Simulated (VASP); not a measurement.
# VGeB (VGeB in the AlB2 type) (P-6m2) in VASP: notebook

Runs on VGeB (VGeB in the AlB2 type). Level: PBEsol. Tasks: single point.

Program: VASP 6.6.1. These are calculated values, not measurements. Logs are shortened: lines on timing, memory, paths and dates and some standing lists are left out, and cuts for length are marked.

## 1. The cell of the first run

The structure is hexagonal, space group P-6m2 (No. 187). The conventional cell has a = 3.503 Å, b = 3.503 Å, c = 3.217 Å, α = 90.00°, β = 90.00°, γ = 120.00°. V (site symmetry -6m2) has 6 B at 2.58 Å and 6 Ge at 2.58 Å and 2 V at 3.22 Å within 3.4 Å. B (site symmetry -6m2) has 3 Ge at 2.02 Å and 6 V at 2.58 Å within 2.7 Å. Within 2.7 Å of Ge (site symmetry -6m2) lie 3 B at 2.02 Å and 6 V at 2.58 Å.

## 2. Single point, PBEsol

File INCAR:

```
SYSTEM = VGeB
PREC = Accurate ; ENCUT = 520
EDIFF = 1E-6 ; ISMEAR = 0
SIGMA = 0.1 ; LREAL = .FALSE.
LASPH = .TRUE. ; NELM = 60
ALGO = Normal ; ISIF = 2
LWAVE = .FALSE. ; LCHARG = .FALSE.
GGA = PS ; NBANDS = 22
```

File KPOINTS:

```
Automatic mesh
0
G
  6 6 6
  0 0 0
```

File POSCAR:

```
VGeB
1.0
    3.5032702058     -0.0000027886      0.0000000000
   -1.7516326879      3.0339223888      0.0000000000
    0.0000000000      0.0000000000      3.2174258936
V B Ge
1 1 1
Direct
    0.0000000000      0.0000000000      0.0000000000
    0.3333333333      0.6666666667      0.5000000000
    0.6666666667      0.3333333333      0.5000000000
```

Potentials or basis: VASP PAW PBE potentials, release 64 (V_sv, B, Ge_d).

Run with:

```sh
$ cat potpaw_PBE.64/V_sv/POTCAR potpaw_PBE.64/B/POTCAR potpaw_PBE.64/Ge_d/POTCAR > POTCAR
$ mpirun -np 1 vasp_std > vasp.out
```

OUTCAR:

```text
SYSTEM = VGeB
   PREC = Accurate
   ENCUT = 520
   EDIFF = 1E-6
   ISMEAR = 0
   LREAL = .FALSE.
   LASPH = .TRUE.
   NELM = 60
   ISIF = 2
   GGA = PS

 ion  position               nearest neighbor table
   1  0.000  0.000  0.000-   3 2.58   3 2.58   3 2.58   3 2.58   3 2.58   3 2.58
   2  0.333  0.667  0.500-   3 2.02   3 2.02   3 2.02
   3  0.667  0.333  0.500-   2 2.02   2 2.02   2 2.02   1 2.58   1 2.58   1 2.58   1 2.58   1 2.58
                             1 2.58

  LATTYP: Found a hexagonal cell.
 ALAT       =     3.5032702058
 C/A-ratio  =     0.9184064330

  Lattice vectors:

 A1 = (   3.5032702058,  -0.0000027886,   0.0000000000)
 A2 = (  -1.7516326879,   3.0339223888,   0.0000000000)
 A3 = (   0.0000000000,   0.0000000000,   3.2174258936)

Analysis of symmetry for initial positions (statically):
=====================================================================
 Subroutine PRICEL returns:
 Original cell was already a primitive cell.

 Routine SETGRP: Setting up the symmetry group for a
 hexagonal supercell.

 Subroutine GETGRP returns: Found 12 space group operations
 (whereof 12 operations were pure point group operations)
 out of a pool of 24 trial point group operations.

The static configuration has the point symmetry D_3h.

Analysis of symmetry for dynamics (positions and initial velocities):
=====================================================================
 Subroutine PRICEL returns:
 Original cell was already a primitive cell.

 Routine SETGRP: Setting up the symmetry group for a
 hexagonal supercell.

 Subroutine GETGRP returns: Found 12 space group operations
 (whereof 12 operations were pure point group operations)
 out of a pool of 24 trial point group operations.

The dynamic configuration has the point symmetry D_3h.

 Subroutine INISYM returns: Found 12 space group operations
 (whereof 12 operations are pure point group operations),
 and found     1 'primitive' translations

----------------------------------------------------------------------------------------

                                     Primitive cell

  volume of cell :      34.1969

  direct lattice vectors                    reciprocal lattice vectors
     3.503270206 -0.000002789  0.000000000     0.285447711  0.164803010  0.000000000
    -1.751632688  3.033922389  0.000000000     0.000000262  0.329606474  0.000000000
     0.000000000  0.000000000  3.217425894     0.000000000  0.000000000  0.310807469

  length of vectors
     3.503270206  3.503270206  3.217425894     0.329606474  0.329606474  0.310807469

  position of ions in fractional coordinates (direct lattice)
     0.000000000  0.000000000  0.000000000
     0.333333333  0.666666667  0.500000000
     0.666666667  0.333333333  0.500000000

  ion indices of the primitive-cell ions
   primitive index   ion index
                 1           1
                 2           2
                 3           3

----------------------------------------------------------------------------------------

 KPOINTS: Automatic mesh

Automatic generation of k-mesh.
 Grid dimensions read from file:
 generate k-points for:    6    6    6

 Generating k-lattice:

  Cartesian coordinates                     Fractional coordinates (reciprocal lattice)
     0.047574618  0.027467168  0.000000000     0.166666667 -0.000000000  0.000000000
     0.000000044  0.054934412  0.000000000     0.000000000  0.166666667  0.000000000
     0.000000000  0.000000000  0.051801245     0.000000000  0.000000000  0.166666667

  Length of vectors
     0.054934412  0.054934412  0.051801245

  Shift w.r.t. Gamma in fractional coordinates (k-lattice)
     0.000000000  0.000000000  0.000000000

 Subroutine IBZKPT returns following result:
 ===========================================

 Found     28 irreducible k-points:

 Following reciprocal coordinates:
            Coordinates               Weight
  0.000000  0.000000  0.000000      1.000000
  0.166667 -0.000000  0.000000      6.000000
  0.333333  0.000000  0.000000      6.000000
  0.500000  0.000000  0.000000      3.000000
  0.166667  0.166667  0.000000      6.000000
  0.333333  0.166667  0.000000     12.000000
[... 16 lines left out ...]
  0.166667 -0.000000  0.500000      6.000000
  0.333333  0.000000  0.500000      6.000000
 [... further k-points ...]
   k-points           NKPTS =     28   k-points in BZ     NKDIM =     28   number of bands    NBANDS=     22
   number of dos      NEDOS =    301   number of ions     NIONS =      3
   total plane-waves  NPLWV =  18816
   dimension x,y,z NGX =    28 NGY =   28 NGZ =   24
   dimension x,y,z NGXF=    56 NGYF=   56 NGZF=   48
   ions per type =               1   1   1
   NGX,Y,Z   is equivalent  to a cutoff of  13.29, 13.29, 12.40 a.u.
   NGXF,Y,Z  is equivalent  to a cutoff of  26.57, 26.57, 24.80 a.u.
 SYSTEM =  VGeB
   PREC   = accura    normal or accurate (medium, high low for compatibility)
   ISTART =      0    job   : 0-new  1-cont  2-samecut
   ICHARG =      2    charge: 1-file 2-atom 10-const
   ISPIN  =      1    spin polarized calculation?
   LNONCOLLINEAR =      F non collinear calculations
   LSORBIT =      F    spin-orbit coupling
   LASPH  =      T    aspherical Exc in radial PAW
   ENCUT  =  520.0 eV  38.22 Ry    6.18 a.u.   6.51  6.51  5.98*2*pi/ulx,y,z
   NELM   =     60;   NELMIN=  2; NELMDL= -5     # of ELM steps
   EDIFF  = 0.1E-05   stopping-criterion for ELM
   LREAL  =      F    real-space projection
   EDIFFG = 0.1E-04   stopping-criterion for IOM
   NSW    =      0    number of steps for IOM
   IBRION =     -1    ionic relax: 0-MD 1-quasi-New 2-CG
   NFREE  =      0    steps in history (QN), initial steepest desc. (CG)
   ISIF   =      2    stress and relaxation
   ISYM   =      2    0-nonsym 1-usesym 2-fastsym
   POTIM  = 0.5000    time-step for ionic-motion
   TEBEG  =    0.0;   TEEND  =   0.0 temperature during run
   PSTRESS=    0.0 pullay stress
   NELECT =      30.0000    total number of electrons
   NUPDOWN=      -1.0000    fix difference up-down
   EMIN   =  10.00;   EMAX   =-10.00  energy-range for DOS
   EFERMI =   0.00;   METHOD = LEGACY
   ISMEAR =     0;   SIGMA  =   0.10  broadening in eV -4-tet -1-fermi 0-gaus
   EFERMI_NEDOS =   21; number of points for ismear=-14 and -15
   IALGO  =     38    algorithm
   IMIX   =      4    mixing-type and parameters
     AMIX     =   0.40;   BMIX     =  1.00
     AMIX_MAG =   1.60;   BMIX_MAG =  1.00
  volume/ion in A,a.u.               =      11.40        76.92
  Fermi-wavevector in a.u.,A,eV,Ry     =   1.567183  2.961547 33.416768  2.456063
  Thomas-Fermi vector in A             =   2.669401
   LORBIT       =      0    0 simple, 1 ext, 2 COOP (PROOUT), +10 PAW based schemes
   GGA     = PS    functional components
   LHFCALC =     F    Hartree Fock is set to
   AEXX    =    0.0000 exact exchange contribution
   IVDW    =     0    specifies the selected vdW correction
   LEPSILON=     F    determine dielectric tensor
   LRPA    =     F    only Hartree local field effects (RPA)
 non-spin polarized calculation
 Gauss-broadening in eV      SIGMA  =   0.10
  energy-cutoff  :      520.00
  volume of cell :       34.20
 maximum number of plane-waves:       936
 NGX is ok and might be reduce to    28
   NGX = 13   NGY = 13   NGZ = 11

 number of electron      29.9999984 magnetization

 Free energy of the ion-electron system (eV)
  ---------------------------------------------------
  ext. energy  EPLUGINS =         0.00000000
  ---------------------------------------------------
  free energy    TOTEN  =       -20.51674845 eV

  energy without entropy =      -20.49919425  energy(sigma->0) =      -20.50797135

 E-fermi :  10.4529     XC(G=0): -12.8474

 val. band max:       10.4289389582   @ k =   0.0000   0.0000   0.0000
 cond. band min:      10.4554758151   @ k =   0.1667  -0.0000   0.3333
 fundamental gap:      0.0265368569
 Fermi energy:        10.4528952503

 k-point     1 :       0.0000    0.0000    0.0000
  band No.  band energies     occupation
      1     -54.0017      2.00000
      2     -28.0487      2.00000
      3     -27.9613      2.00000
      4     -27.9613      2.00000
      5     -15.0667      2.00000
      6     -15.0603      2.00000
[... 14 lines left out ...]
     21      13.3368      0.00000
     22      16.3426      0.00000

 k-point     2 :       0.1667   -0.0000    0.0000
  band No.  band energies     occupation
      1     -54.0005      2.00000
      2     -28.0473      2.00000
      3     -27.9761      2.00000
      4     -27.9647      2.00000
      5     -15.0654      2.00000
      6     -15.0562      2.00000
[... 14 lines left out ...]
     21      15.2752      0.00000
     22      16.9877      0.00000

 k-point     3 :       0.3333    0.0000    0.0000
  band No.  band energies     occupation
      1     -53.9983      2.00000
      2     -28.0444      2.00000
      3     -28.0054      2.00000
      4     -27.9715      2.00000
      5     -15.0702      2.00000
      6     -15.0408      2.00000
[... 14 lines left out ...]
     21      15.9981      0.00000
     22      17.8357      0.00000

 k-point     4 :       0.5000    0.0000    0.0000
  band No.  band energies     occupation
      1     -53.9972      2.00000
      2     -28.0430      2.00000
      3     -28.0200      2.00000
      4     -27.9748      2.00000
      5     -15.0729      2.00000
      6     -15.0330      2.00000
[... 14 lines left out ...]
     21      15.9355      0.00000
     22      18.8730      0.00000

 k-point     5 :       0.1667    0.1667    0.0000
  band No.  band energies     occupation
      1     -53.9989      2.00000
      2     -28.0451      2.00000
      3     -27.9953      2.00000
      4     -27.9726      2.00000
      5     -15.0594      2.00000
      6     -15.0564      2.00000
[... 417 lines left out ...]
 k-point    22 :       0.0000    0.0000    0.5000
  band No.  band energies     occupation
      1     -53.9943      2.00000
      2     -28.1512      2.00000
      3     -27.9515      2.00000
      4     -27.9515      2.00000
      5     -15.0655      2.00000
      6     -15.0655      2.00000
[... 14 lines left out ...]
     21      17.9547      0.00000
     22      17.9547      0.00000

 k-point    23 :       0.1667   -0.0000    0.5000
  band No.  band energies     occupation
      1     -53.9932      2.00000
      2     -28.1480      2.00000
      3     -27.9649      2.00000
      4     -27.9550      2.00000
      5     -15.0628      2.00000
      6     -15.0546      2.00000
[... 14 lines left out ...]
     21      16.2711      0.00000
     22      18.3946      0.00000

 k-point    24 :       0.3333    0.0000    0.5000
  band No.  band energies     occupation
      1     -53.9912      2.00000
      2     -28.1417      2.00000
      3     -27.9917      2.00000
      4     -27.9620      2.00000
      5     -15.0590      2.00000
      6     -15.0326      2.00000
[... 14 lines left out ...]
     21      17.3005      0.00000
     22      17.9254      0.00000

 [... further k-points ...]

------------------------ aborting loop because EDIFF is reached ----------------------------------------

  FORCE on cell =-STRESS in cart. coord.  units (eV):
  Direction    XX          YY          ZZ          XY          YZ          ZX
  --------------------------------------------------------------------------------------
  -------------------------------------------------------------------------------------
  Total        0.0132446      0.0132446      0.0369496      0.0000000      0.0000000     -0.0000000
  in kB        0.6205283      0.6205283      1.7311462      0.0000000      0.0000000     -0.0000000
  external PRESSURE =       0.9907343 kB  Pullay stress =       0.0000000 kB

 VOLUME and BASIS-vectors are now :
 -----------------------------------------------------------------------------
  energy-cutoff  :      520.00
  volume of cell :       34.20
      direct lattice vectors                 reciprocal lattice vectors
     3.503270206 -0.000002789  0.000000000     0.285447711  0.164803010  0.000000000
    -1.751632688  3.033922389  0.000000000     0.000000262  0.329606474  0.000000000
     0.000000000  0.000000000  3.217425894     0.000000000  0.000000000  0.310807469

 POSITION                                       TOTAL-FORCE (eV/Angst)
 -----------------------------------------------------------------------------------
      0.00000      0.00000      0.00000        -0.000000      0.000000      0.000000
      0.00000      2.02261      1.60871         0.000000     -0.000000      0.000000
      1.75164      1.01131      1.60871        -0.000000      0.000000      0.000000
 -----------------------------------------------------------------------------------
    total drift:                                0.000003     -0.000002      0.000000

  FREE ENERGIE OF THE ION-ELECTRON SYSTEM (eV)
  ---------------------------------------------------
  free  energy   TOTEN  =       -20.5167484548 eV

  energy  without entropy=      -20.4991942534  energy(sigma->0) =      -20.50797135
```

Wall time 9.9 s (1 thread of Intel Xeon 6975P-C (Granite Rapids), shared host); peak memory 0.16 GiB.

What came out:

```yaml
Free_energy: -20.5167 eV
Pressure: 0.1 GPa
Band_gap_on_the_k_mesh: zero (band 15 reaches 10.98 eV, above the bottom of band 16 at 9.45 eV)
```

Caveat: the PAW data sets were made with another functional, which shifts forces and pressure a little.

(Part 1 of 2 ends here.)
